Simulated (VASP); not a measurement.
Consider the following.

```
CELL_PARAMETERS angstrom
      0.00000     3.00990     3.00990
      3.00990     0.00000     3.00990
      3.00990     3.00990     0.00000
ATOMIC_POSITIONS crystal
  Hg 0.00000 0.00000 0.00000
  Se 0.25000 0.25000 0.25000
```

Method: PBEsol GGA, VASP's PBE PAW potentials (set 64) (plane waves; VASP). Numerical set-up: 520 eV cut-off, 10×10×10 Γ-centred mesh, first-order Methfessel-Paxton smearing of 0.10 eV, potentials Hg Se.

Task: Give the stress tensor in GPa (positive for a compressed cell).

Result: 
```
3.71  0.00  0.00
0.00  3.71  0.00
0.00  0.00  3.71
```
The pressure is its mean diagonal, 3.71 GPa.

The compound is HgSe in the zinc blende structure. This cell is one point of a volume scan, at 0.94 of the reference volume.
